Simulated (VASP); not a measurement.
# A VASP study of InSe (SCAN): structure first, properties next, part 3 of 6

How well does SCAN reproduce what experiment finds for InSe? The cell is relaxed first, and properties follow on it. Left out of this account: 1 further run (bands with SCAN: it shows nothing beyond the runs told). The start is a computed cell from the Materials Project.

VASP 6.6.1, plane waves and PAW; the level of theory is named at each step.

So far, gap on the k-mesh (eV): step 2 (full relaxation (SCAN)) 0.829; step 3 (second relaxation) 0.827. The relaxed cell has a = 4.027, c = 17.197 Å (conventional setting).

### 4. Single point with fields (SCAN)

Level of this step: SCAN; plane waves and PAW (In_d, Se) (VASP).

A single point on the relaxed cell gives a clean self-consistent state, with density, ELF and potential written out.

Contents of INCAR:

```
SYSTEM = InSe
PREC = Accurate
ENCUT = 400
EDIFF = 1E-06
NELM = 100
ISMEAR = 0
SIGMA = 0.05
LREAL = .FALSE.
ALGO = Normal
METAGGA = SCAN
LASPH = .TRUE.
NBANDS = 47
LORBIT = 11
LWAVE = .FALSE.
LCHARG = .TRUE.
ISIF = 2
LELF = .TRUE.
LVHAR = .TRUE.
```

Contents of POSCAR:

```
InSe
1.0
    4.0266429097      0.0000000000      0.0000000000
   -2.0133214548      3.4871750518      0.0000000000
    0.0000000000      0.0000000000     17.1970765823
In Se
4 4
Direct
    0.3333333300      0.6666666700      0.3303722046
    0.6666666700      0.3333333300      0.8303722046
    0.6666666700      0.3333333300      0.6696277954
    0.3333333300      0.6666666700      0.1696277954
    0.3333333300      0.6666666700      0.5960840305
    0.6666666700      0.3333333300      0.0960840305
    0.6666666700      0.3333333300      0.4039159695
    0.3333333300      0.6666666700      0.9039159695
```

Contents of KPOINTS:

```
Automatic mesh
0
Gamma
8 8 2
0 0 0
```

Potentials, in the order of the species: In_d and Se (PBE family, release 64).

The run is started by

```console
$ mpirun -np 4 vasp_std
```

The log of the run:

```text
[banner, memory and clock lines left out]
running    4 mpi-ranks, on    1 nodes
 distrk:  each k-point on    4 cores,    1 groups
 distr:  one band on    1 cores,    4 groups

 POSCAR found type information on POSCAR InSe
 POSCAR found :  2 types and       8 ions
 [... a notice as in an earlier step ...]

 LDA part: xc-table for (None), standard interpolation
|                                                                             |
|           W    W    AA    RRRRR   N    N  II  N    N   GGGG   !!!           |
|           W    W   A  A   R    R  NN   N  II  NN   N  G    G  !!!           |
|           W    W  A    A  R    R  N N  N  II  N N  N  G       !!!           |
|           W WW W  AAAAAA  RRRRR   N  N N  II  N  N N  G  GGG   !            |
|           WW  WW  A    A  R   R   N   NN  II  N   NN  G    G                |
|           W    W  A    A  R    R  N    N  II  N    N   GGGG   !!!           |
|                                                                             |
|     The number of bands has been changed from the values supplied in        |
|     The orbitals not found in the WAVECAR file will be initialized with     |
|     random numbers, which is usually adequate. For correlated               |
|     calculations, however, you should redo the groundstate calculation.     |
|     I found NBANDS = 47. Now, NBANDS = 48.                                  |
|                                                                             |

 POSCAR, INCAR and KPOINTS ok, starting setup
 FFT: planning ... GRIDC
 FFT: planning ... GRID_SOFT
 FFT: planning ... GRID
 WAVECAR not read
 entering main loop
       N       E                     dE             d eps       ncg     rms          rms(c)
DAV:   1     0.529975807179E+03    0.52998E+03   -0.30132E+04  1936   0.149E+03
DAV:   2    -0.125496269919E+03   -0.65547E+03   -0.63484E+03  1936   0.418E+02
DAV:   3    -0.226362115071E+03   -0.10087E+03   -0.97553E+02  2368   0.184E+02
DAV:   4    -0.232465922450E+03   -0.61038E+01   -0.60604E+01  2272   0.459E+01
DAV:   5    -0.232731370393E+03   -0.26545E+00   -0.26534E+00  2600   0.898E+00    0.899E+00
DAV:   6    -0.218558366511E+03    0.14173E+02   -0.59539E+00  2496   0.387E+01    0.562E+00
DAV:   7    -0.218595815464E+03   -0.37449E-01   -0.18257E+00  2192   0.630E+00    0.376E+00
DAV:   8    -0.218622539307E+03   -0.26724E-01   -0.16477E-01  3176   0.271E+00    0.350E+00
DAV:   9    -0.218621148907E+03    0.13904E-02   -0.12715E-02  2504   0.806E-01    0.275E+00
DAV:  10    -0.218610413739E+03    0.10735E-01   -0.17793E-02  2288   0.104E+00    0.365E-01
DAV:  11    -0.218609595507E+03    0.81823E-03   -0.24587E-03  2464   0.278E-01    0.248E-01
DAV:  12    -0.218609570355E+03    0.25153E-04   -0.22351E-04  2528   0.124E-01    0.327E-01
DAV:  13    -0.218610035085E+03   -0.46473E-03   -0.11100E-03  2736   0.309E-01    0.614E-02
DAV:  14    -0.218610016528E+03    0.18557E-04   -0.93672E-05  2088   0.548E-02    0.618E-02
DAV:  15    -0.218610119339E+03   -0.10281E-03   -0.29867E-05  2944   0.380E-02    0.592E-02
DAV:  16    -0.218609946741E+03    0.17260E-03   -0.41150E-05  2360   0.586E-02    0.287E-02
DAV:  17    -0.218609977529E+03   -0.30788E-04   -0.54666E-06  1640   0.250E-02    0.166E-02
DAV:  18    -0.218609974036E+03    0.34922E-05   -0.76275E-07  1088   0.556E-03    0.111E-02
DAV:  19    -0.218609972021E+03    0.20156E-05   -0.39608E-07  1064   0.407E-03    0.710E-03
DAV:  20    -0.218609966720E+03    0.53006E-05   -0.17677E-07  1056   0.312E-03    0.264E-03
DAV:  21    -0.218609964318E+03    0.24020E-05   -0.63819E-08  1048   0.174E-03    0.856E-04
DAV:  22    -0.218609962648E+03    0.16703E-05   -0.23714E-08  1032   0.134E-03    0.360E-04
DAV:  23    -0.218609962321E+03    0.32722E-06   -0.10785E-08  1032   0.796E-04
   1 F= -.21860996E+03 E0= -.21860996E+03  d E =-.201707E-16
```

Run time: 2.1 min. Hardware: 4 MPI ranks of Intel Xeon 6975P-C (Granite Rapids), shared host; peak memory 0.83 GiB; 8.2 min of CPU time.

From OUTCAR (step 4):

```text
  LATTYP: Found a hexagonal cell.
 ALAT       =     4.0266429097
 C/A-ratio  =     4.2708223619

 Found     20 irreducible k-points:

   k-points           NKPTS =     20   k-points in BZ     NKDIM =     20   number of bands    NBANDS=     48

   ENCUT  =  400.0 eV  29.40 Ry    5.42 a.u.   6.57  6.57 28.04*2*pi/ulx,y,z

   NELECT =      76.0000    total number of electrons

 E-fermi :   3.7256

 k-point     2 :       0.1250    0.0000    0.0000
  band No.  band energies     occupation
    ...
     34       1.9946      2.00000
     35       2.0311      2.00000
     36       2.1428      2.00000
     37       2.4504      2.00000
     38       3.3376      2.00000
     39       5.1093      0.00000
     40       5.7582      0.00000
     41       6.5861      0.00000
     42       6.7036      0.00000
     43       7.3542      0.00000
    ...

 k-point     3 :       0.2500    0.0000    0.0000
  band No.  band energies     occupation
    ...
     34       1.6150      2.00000
     35       1.6338      2.00000
     36       1.7928      2.00000
     37       2.5499      2.00000
     38       2.8826      2.00000
     39       5.7628      0.00000
     40       5.8149      0.00000
     41       5.8445      0.00000
     42       6.2153      0.00000
     43       7.8066      0.00000
    ...

  Total        0.0223942      0.0223942     -0.0086597      0.0000000      0.0000000      0.0000000
  in kB        0.1485847      0.1485847     -0.0574568      0.0000000      0.0000000      0.0000000
  external PRESSURE =       0.0799042 kB  Pullay stress =       0.0000000 kB

  energy-cutoff  :      400.00
  volume of cell :      241.47
      direct lattice vectors                 reciprocal lattice vectors
     4.026642910  0.000000000  0.000000000     0.248345836  0.143382535  0.000000000
    -2.013321455  3.487175052  0.000000000     0.000000000  0.286765071  0.000000000
     0.000000000  0.000000000 17.197076582     0.000000000  0.000000000  0.058149418

 POSITION                                       TOTAL-FORCE (eV/Angst)
 -----------------------------------------------------------------------------------
     -0.00000      2.32478      5.68144         0.000000     -0.000000      0.003699
      2.01332      1.16239     14.27997        -0.000000      0.000000      0.003699
      2.01332      1.16239     11.51564        -0.000000      0.000000     -0.003699
     -0.00000      2.32478      2.91710         0.000000     -0.000000     -0.003699
     -0.00000      2.32478     10.25090         0.000000     -0.000000      0.003754
      2.01332      1.16239      1.65236         0.000000      0.000000      0.003754
      2.01332      1.16239      6.94617        -0.000000      0.000000     -0.003754
     -0.00000      2.32478     15.54471         0.000000     -0.000000     -0.003754
 -----------------------------------------------------------------------------------
    total drift:                                0.000008     -0.000005      0.000007

  FREE ENERGIE OF THE ION-ELECTRON SYSTEM (eV)
  ---------------------------------------------------
  free  energy   TOTEN  =      -218.6099623207 eV

  energy  without entropy=     -218.6099623207  energy(sigma->0) =     -218.60996232

[... 7 parts as in an earlier step ...]

[... 4 further parts left out ...]
```

This step gave:

| Property | Result |
| --- | --- |
| SCF cycles | 23 |
| bands | 48 |
| free energy (TOTEN) | -218.6100 eV |
| Fermi energy | 3.726 eV |
| pressure | 0.007990 GPa |

Valence electrons inside each PAW sphere by angular momentum. Sphere charges, by row:

| atom | s (e) | p (e) | d (e) | tot (e) |
| --- | --- | --- | --- | --- |
| In1 | 0.868 | 0.701 | 9.883 | 11.45 |
| In2 | 0.868 | 0.701 | 9.883 | 11.45 |
| In3 | 0.868 | 0.701 | 9.883 | 11.45 |
| In4 | 0.868 | 0.701 | 9.883 | 11.45 |
| Se5 | 1.471 | 2.376 | 0.022 | 3.869 |
| Se6 | 1.471 | 2.376 | 0.022 | 3.869 |
| Se7 | 1.471 | 2.376 | 0.022 | 3.869 |
| Se8 | 1.471 | 2.376 | 0.022 | 3.869 |

Valence density in the ac plane at fractional y = 0.333, with atoms of In and Se within 0.2 Å of it. It is the smooth field of the valence electrons, not physical close to the nuclei.

Ten steps, logarithmic in the rise over the least value, from '0' (0.02 × 1e0 e/Å³) to '9' (8.90 × 1e0 e/Å³), each cell a mean:
```
00000000000000
12222110000011
22222222444322
22222246999753
11001246898742
00000123344321
00000123555421
11111247999853
22222236888643
22322222222222
11211100000001
00000000000000
00000012333211
10001234444443
21112344423443
22222233444332
12221111111111
11111000000000
11111000000000
12222111222111
22222234444433
21112344303443
10001134444432
00000011222110
```
Columns run along a (4.0 Å), rows up along c (17.2 Å). Atoms in or near the plane, at fractional coordinates: In at (0.67, 0.83), In at (0.67, 0.67), Se at (0.67, 0.10), Se at (0.67, 0.40).

ELF in the ac plane at fractional y = 0.333, with atoms of In and Se within 0.2 Å of it. It is the smooth field of the valence electrons, not physical close to the nuclei.

Ten even steps from '_' (0.01) to '@' (0.89), each cell a mean:
```
::--====::..________________
**##%%##**++::..________::==
**########++--::::::::::::==
--==++++==::--::______..::::
::......::::--::..__..::--::
::______::==================
::______::--======--========
::::::::::::--::______..--::
==++****++--::::..__..::::::
####%%%%##++--::..::....::==
++######**==..__________..--
....::::..______......______
..______..--**%%@@@@@@%%**==
++..____==##@@@@@@%%@@@@@@%%
++::....==##@@@@##++**%%@@%%
--::::::::==##%%%%%%%%%%##++
::::::::::::::::--------::::
--======--::..____________..
--======--::..____________..
::::::::::::--==++++++==--::
--::....--++%%%%%%%%%%%%%%**
++::....++%%@@@@##++**%%@@%%
==..____--**@@@@@@@@@@@@@@%%
__________..==**##%%##**==::
```
Columns run along a (4.0 Å), rows up along c (17.2 Å). Atoms in or near the plane, at fractional coordinates: In at (0.67, 0.83), In at (0.67, 0.67), Se at (0.67, 0.10), Se at (0.67, 0.40).

Electrostatic potential energy in the ac plane at fractional y = 0.333, with atoms of In and Se within 0.2 Å of it. With pseudopotentials it is smooth inside the atoms' cores, unlike the true potential.

Ten even steps from '_' (-67 eV) to '@' (5 eV), each cell a mean:
```
@@@@@@@@@@@@@@@@@@@@@@@@@@@@
@@@@@@@@@@@@@@@@@@@@@@@@@@@@
@@@@@@@@@@@@@@%%##**##%%@@@@
@@@@@@@@@@@@**::______..++%%
@@@@@@@@@@@@##--______::**%%
@@@@@@@@@@@@@@%%%%####%%@@@@
@@@@@@@@@@@@@@%%**++**##%%@@
@@@@@@@@@@@@**::________++%%
@@@@@@@@@@@@##==......--**%%
@@@@@@@@@@@@@@@@%%%%%%%%@@@@
@@@@@@@@@@@@@@@@@@@@@@@@@@@@
@@@@@@@@@@@@@@@@@@@@@@@@@@@@
@@@@@@@@@@@@@@@@@@%%@@@@@@@@
@@@@@@@@@@@@%%++--==--==##@@
@@@@@@@@@@@@##==--==----**%%
@@@@@@@@@@@@@@%%######%%@@@@
@@@@@@@@@@@@@@@@@@@@@@@@@@@@
@@@@@@@@@@@@@@@@@@@@@@@@@@@@
@@@@@@@@@@@@@@@@@@@@@@@@@@@@
@@@@%%@@@@@@@@@@@@@@@@@@@@@@
@@@@@@@@@@@@%%##++++++**%%@@
@@@@@@@@@@@@##----++==::**%%
@@@@@@@@@@@@%%##++==++**%%@@
@@@@@@@@@@@@@@@@@@@@@@@@@@@@
```
Columns run along a (4.0 Å; values clipped at the 3rd and 97th percentile), rows up along c (17.2 Å). Atoms in or near the plane, at fractional coordinates: In at (0.67, 0.83), In at (0.67, 0.67), Se at (0.67, 0.10), Se at (0.67, 0.40).

In this run the pressure is 0.01 GPa, small enough to go on.

(Continued in part 4 of 6.)

[Lines on the potential files, build, host, timing and source positions are cut from VASP's logs without a mark.]

[Logs are printed without paths, hosts, clocks, repeated set-up lines and the standing remarks that a program may print on its own settings, such as how far it seeks lower states.]

[Hosts, paths, dates, database ids (printed as entryN), source tags and the programs' standing remarks are cut or masked in the printed files.]

[A measured line is paired with the nearest computed mode of its activity, which favours agreement.]

[In band tables of VASP the shares of atoms and orbitals are scaled to a sum of 1 inside the atoms' spheres.]
